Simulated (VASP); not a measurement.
# AlC3H9 in VASP: settings compared, part 2 of 3

VASP 6.6.1. Earlier steps stand in the parts before.

### 4 Single point, RPBE

File INCAR:

```
PREC = Accurate
ENCUT = 400
EDIFF = 1E-7
ISMEAR = 0
SIGMA = 0.01
LREAL = False
LASPH = True
NELM = 60
ALGO = Normal
ISIF = 2
LWAVE = False
LCHARG = False
GGA = RP
NBANDS = 24
ISYM = 0
```

File KPOINTS:

```
regular mesh
0
Gamma
  1 1 1
```

File POSCAR:

```
AlH9C3                                  
1.0
   15.2819854619      0.0000000000      0.0000000000
    0.0000000000     15.7819854619      0.0000000000
    0.0000000000      0.0000000000     16.2819854619
  Al              C               H             
     1     3     9
Selective dynamics
Direct
     0.5005751793000002    0.5030898572000027    0.5001801658000034   F   F   F
     0.5494805722356698    0.4185978943585602    0.5760254493676656   T   T   T
     0.3963278483586036    0.5686436129765727    0.5310676356639704   T   T   T
     0.5557802140583713    0.5222368272876372    0.3927567250213447   T   T   T
     0.6037434670420690    0.3823209598236220    0.5488269791741276   T   T   T
     0.5746444059573894    0.4489319065485531    0.6323445919410039   T   T   T
     0.4993974413997969    0.3730007858616574    0.5966086009567548   T   T   T
     0.3878203852645996    0.6258101462084393    0.4931510678069243   T   T   T
     0.3364034468449175    0.5303434743505197    0.5235822485854498   T   T   T
     0.3976987671916522    0.5883092241302764    0.5959923920700647   T   T   T
     0.5120573085379548    0.5022226196259332    0.3424006905304213   T   T   T
     0.6178168553633986    0.4876786199131026    0.3852562322421447   T   T   T
     0.5688840622858907    0.5900712898048532    0.3821182955781692   T   T   T
```

Potentials or basis: VASP PAW PBE potentials, release 64 (Al, C, H).

Run with:

```sh
$ cat potpaw_PBE.64/Al/POTCAR potpaw_PBE.64/C/POTCAR potpaw_PBE.64/H/POTCAR > POTCAR
$ mpirun -np 4 vasp_gam > vasp.out
```

OUTCAR:

```text
PREC = Accurate
   ENCUT = 400
   EDIFF = 1E-7
   ISMEAR = 0
   LREAL = False
   LASPH = True
   NELM = 60
   ISIF = 2
   GGA = RP
   ISYM = 0

 ion  position               nearest neighbor table
   1  0.501  0.503  0.500-   3 1.97   2 1.97   4 1.97
   2  0.549  0.419  0.576-   5 1.10   7 1.10   6 1.10   1 1.97
   3  0.396  0.569  0.531-   8 1.10  10 1.10   9 1.10   1 1.97
   4  0.556  0.522  0.393-  12 1.10  13 1.10  11 1.10   1 1.97
   5  0.604  0.382  0.549-   2 1.10
   6  0.575  0.449  0.632-   2 1.10
   7  0.499  0.373  0.597-   2 1.10
   8  0.388  0.626  0.493-   3 1.10
   9  0.336  0.530  0.524-   3 1.10
  10  0.398  0.588  0.596-   3 1.10
  11  0.512  0.502  0.342-   4 1.10
  12  0.618  0.488  0.385-   4 1.10
  13  0.569  0.590  0.382-   4 1.10

IMPORTANT INFORMATION: All symmetrisations will be switched off!
NOSYMM: (Re-)initialisation of all symmetry stuff for point group C_1.

----------------------------------------------------------------------------------------

                                     Primitive cell

  volume of cell :    3926.8904

  direct lattice vectors                    reciprocal lattice vectors
    15.281985462  0.000000000  0.000000000     0.065436523  0.000000000  0.000000000
     0.000000000 15.781985462  0.000000000     0.000000000  0.063363384  0.000000000
     0.000000000  0.000000000 16.281985462     0.000000000  0.000000000  0.061417571

  length of vectors
    15.281985462 15.781985462 16.281985462     0.065436523  0.063363384  0.061417571

  position of ions in fractional coordinates (direct lattice)
     0.500575179  0.503089857  0.500180166
     0.549480572  0.418597894  0.576025449
     0.396327848  0.568643613  0.531067636
     0.555780214  0.522236827  0.392756725
     0.603743467  0.382320960  0.548826979
     0.574644406  0.448931907  0.632344592
     0.499397441  0.373000786  0.596608601
     0.387820385  0.625810146  0.493151068
     0.336403447  0.530343474  0.523582249
     0.397698767  0.588309224  0.595992392
     0.512057309  0.502222620  0.342400691
     0.617816855  0.487678620  0.385256232
     0.568884062  0.590071290  0.382118296

  ion indices of the primitive-cell ions
   primitive index   ion index
                 1           1
                 2           2
                 3           3
                 4           4
                 5           5
                 6           6
                 7           7
                 8           8
                 9           9
                10          10
                11          11
                12          12
                13          13

----------------------------------------------------------------------------------------

 KPOINTS: regular mesh

Automatic generation of k-mesh.
 Grid dimensions read from file:
 generate k-points for:    1    1    1

 Generating k-lattice:

  Cartesian coordinates                     Fractional coordinates (reciprocal lattice)
     0.065436523  0.000000000  0.000000000     1.000000000  0.000000000  0.000000000
     0.000000000  0.063363384  0.000000000     0.000000000  1.000000000  0.000000000
     0.000000000  0.000000000  0.061417571     0.000000000  0.000000000  1.000000000

  Length of vectors
     0.065436523  0.063363384  0.061417571

  Shift w.r.t. Gamma in fractional coordinates (k-lattice)
     0.000000000  0.000000000  0.000000000

 Subroutine IBZKPT returns following result:
 ===========================================

 Found      1 irreducible k-points:

 Following reciprocal coordinates:
            Coordinates               Weight
  0.000000  0.000000  0.000000      1.000000
   k-points           NKPTS =      1   k-points in BZ     NKDIM =      1   number of bands    NBANDS=     24
   number of dos      NEDOS =    301   number of ions     NIONS =     13
   total plane-waves  NPLWV = ******
   dimension x,y,z NGX =   100 NGY =  108 NGZ =  108
   dimension x,y,z NGXF=   200 NGYF=  216 NGZF=  216
   ions per type =               1   3   9
   NGX,Y,Z   is equivalent  to a cutoff of  10.88, 11.38, 11.03 a.u.
   NGXF,Y,Z  is equivalent  to a cutoff of  21.76, 22.75, 22.05 a.u.
 SYSTEM =  unknown system
   PREC   = accura    normal or accurate (medium, high low for compatibility)
   ISTART =      0    job   : 0-new  1-cont  2-samecut
   ICHARG =      2    charge: 1-file 2-atom 10-const
   ISPIN  =      1    spin polarized calculation?
   LNONCOLLINEAR =      F non collinear calculations
   LSORBIT =      F    spin-orbit coupling
   LASPH  =      T    aspherical Exc in radial PAW
   ENCUT  =  400.0 eV  29.40 Ry    5.42 a.u.  24.92 25.74 26.55*2*pi/ulx,y,z
   NELM   =     60;   NELMIN=  2; NELMDL= -5     # of ELM steps
   EDIFF  = 0.1E-06   stopping-criterion for ELM
   LREAL  =      F    real-space projection
   EDIFFG = 0.1E-05   stopping-criterion for IOM
   NSW    =      0    number of steps for IOM
   IBRION =     -1    ionic relax: 0-MD 1-quasi-New 2-CG
   NFREE  =      0    steps in history (QN), initial steepest desc. (CG)
   ISIF   =      2    stress and relaxation
   ISYM   =      0    0-nonsym 1-usesym 2-fastsym
   POTIM  = 0.5000    time-step for ionic-motion
   TEBEG  =    0.0;   TEEND  =   0.0 temperature during run
   PSTRESS=    0.0 pullay stress
   NELECT =      24.0000    total number of electrons
   NUPDOWN=      -1.0000    fix difference up-down
   EMIN   =  10.00;   EMAX   =-10.00  energy-range for DOS
   EFERMI =   0.00;   METHOD = LEGACY
   ISMEAR =     0;   SIGMA  =   0.01  broadening in eV -4-tet -1-fermi 0-gaus
   EFERMI_NEDOS =   21; number of points for ismear=-14 and -15
   IALGO  =     38    algorithm
   IMIX   =      4    mixing-type and parameters
     AMIX     =   0.40;   BMIX     =  1.00
     AMIX_MAG =   1.60;   BMIX_MAG =  1.00
  volume/ion in A,a.u.               =     302.07      2038.46
  Fermi-wavevector in a.u.,A,eV,Ry     =   0.299315  0.565624  1.218942  0.089590
  Thomas-Fermi vector in A             =   1.166590
   LORBIT       =      0    0 simple, 1 ext, 2 COOP (PROOUT), +10 PAW based schemes
   GGA     = RP    functional components
   LHFCALC =     F    Hartree Fock is set to
   AEXX    =    0.0000 exact exchange contribution
   IVDW    =     0    specifies the selected vdW correction
   LEPSILON=     F    determine dielectric tensor
   LRPA    =     F    only Hartree local field effects (RPA)
 non-spin polarized calculation
 Gauss-broadening in eV      SIGMA  =   0.01
  energy-cutoff  :      400.00
  volume of cell :     3926.89
 maximum number of plane-waves:     35650
 NGX is ok and might be reduce to    98
   NGX = 49   NGY = 51   NGZ = 53

 number of electron      24.0000003 magnetization

 Free energy of the ion-electron system (eV)
  ---------------------------------------------------
  ext. energy  EPLUGINS =         0.00000000
  ---------------------------------------------------
  free energy    TOTEN  =       -63.03987596 eV

  energy without entropy =      -63.03987596  energy(sigma->0) =      -63.03987596

 E-fermi :  -6.0037     XC(G=0):  -0.4919

 val. band max:       -6.0969431461   @ k =   0.0000   0.0000   0.0000
 cond. band min:      -0.9920326007   @ k =   0.0000   0.0000   0.0000
 fundamental gap:      5.1049105454
 Fermi energy:        -6.0036612079

 k-point     1 :       0.0000    0.0000    0.0000
  band No.  band energies     occupation
      1     -16.4906      2.00000
      2     -16.1509      2.00000
      3     -16.1423      2.00000
      4      -9.2699      2.00000
      5      -9.2491      2.00000
      6      -9.2312      2.00000
      7      -9.0124      2.00000
      8      -8.9844      2.00000
      9      -8.8329      2.00000
     10      -8.7024      2.00000
     11      -6.1301      2.00000
     12      -6.0969      2.00000
     13      -0.9920      0.00000
     14      -0.8674      0.00000
     15       0.0096      0.00000
     16       0.0388      0.00000
     17       0.2301      0.00000
     18       0.3806      0.00000
     19       0.4816      0.00000
     20       0.5130      0.00000
     21       0.7145      0.00000
     22       0.7893      0.00000
     23       0.8329      0.00000
     24       0.8839      0.00000

------------------------ aborting loop because EDIFF is reached ----------------------------------------

  FORCE on cell =-STRESS in cart. coord.  units (eV):
  Direction    XX          YY          ZZ          XY          YZ          ZX
  --------------------------------------------------------------------------------------
  -------------------------------------------------------------------------------------
  Total       -0.3408408     -0.3622913     -0.1492569     -0.1763577     -0.1690918     -0.1379541
  in kB       -0.1390636     -0.1478154     -0.0608970     -0.0719542     -0.0689897     -0.0562855
  external PRESSURE =      -0.1159253 kB  Pullay stress =       0.0000000 kB

 VOLUME and BASIS-vectors are now :
 -----------------------------------------------------------------------------
  energy-cutoff  :      400.00
  volume of cell :     3926.89
      direct lattice vectors                 reciprocal lattice vectors
    15.281985462  0.000000000  0.000000000     0.065436523  0.000000000  0.000000000
     0.000000000 15.781985462  0.000000000     0.000000000  0.063363384  0.000000000
     0.000000000  0.000000000 16.281985462     0.000000000  0.000000000  0.061417571

 POSITION                                       TOTAL-FORCE (eV/Angst)
 -----------------------------------------------------------------------------------
      7.64978      7.93976      8.14393         0.047954      0.001359     -0.023181
      8.39715      6.60631      9.37884         0.025516     -0.076570      0.077084
      6.05668      8.97433      8.64684        -0.088325      0.056125      0.033768
      8.49343      8.24193      6.39486         0.041314      0.024630     -0.100454
      9.22640      6.03378      8.93599         0.030419     -0.040921      0.001615
      8.78171      7.08504     10.29583         0.024968      0.020675      0.053565
      7.63178      5.88669      9.71397        -0.030481     -0.054688      0.027968
      5.92667      9.87653      8.02948        -0.024633      0.051927     -0.012081
      5.14091      8.36987      8.52496        -0.056013     -0.032486     -0.006757
      6.07763      9.28469      9.70394        -0.010936      0.030100      0.052900
      7.82525      7.92607      5.57496        -0.028883     -0.020611     -0.054949
      9.44147      7.69654      6.27274         0.044272     -0.012200     -0.028708
      8.69368      9.31250      6.22164         0.024829      0.052658     -0.020770
 -----------------------------------------------------------------------------------
    total drift:                               -0.000492     -0.000428      0.000247

  FREE ENERGIE OF THE ION-ELECTRON SYSTEM (eV)
  ---------------------------------------------------
  free  energy   TOTEN  =       -63.0398759646 eV

  energy  without entropy=      -63.0398759646  energy(sigma->0) =      -63.03987596
```

It took 49 s on 4 MPI ranks of Intel Xeon 6975P-C (Granite Rapids), shared host; peak memory 0.71 GiB.

Results:

| Property | Result |
| --- | --- |
| Free energy | -63.0399 eV |
| Largest force | 0.112 eV/Å |
| Gap between the frontier levels | 5.10 eV |

Forces in eV/Å, atoms in the order of the input:
```
Al   0.048  0.001 -0.023
C    0.026 -0.077  0.077
C   -0.088  0.056  0.034
C    0.041  0.025 -0.100
H    0.030 -0.041  0.002
H    0.025  0.021  0.054
H   -0.030 -0.055  0.028
H   -0.025  0.052 -0.012
H   -0.056 -0.032 -0.007
H   -0.011  0.030  0.053
H   -0.029 -0.021 -0.055
H    0.044 -0.012 -0.029
H    0.025  0.053 -0.021
```

Caveat: the cutoff is under 1.25 times the usual one of these potentials, so pressure, stress and relaxed cells hold a basis-set (Pulay) error; the PAW data sets were made with another functional, which shifts forces and pressure a little. As with any semilocal functional, this RPBE gap is likely too small.

(Continued in part 3 of 3.)
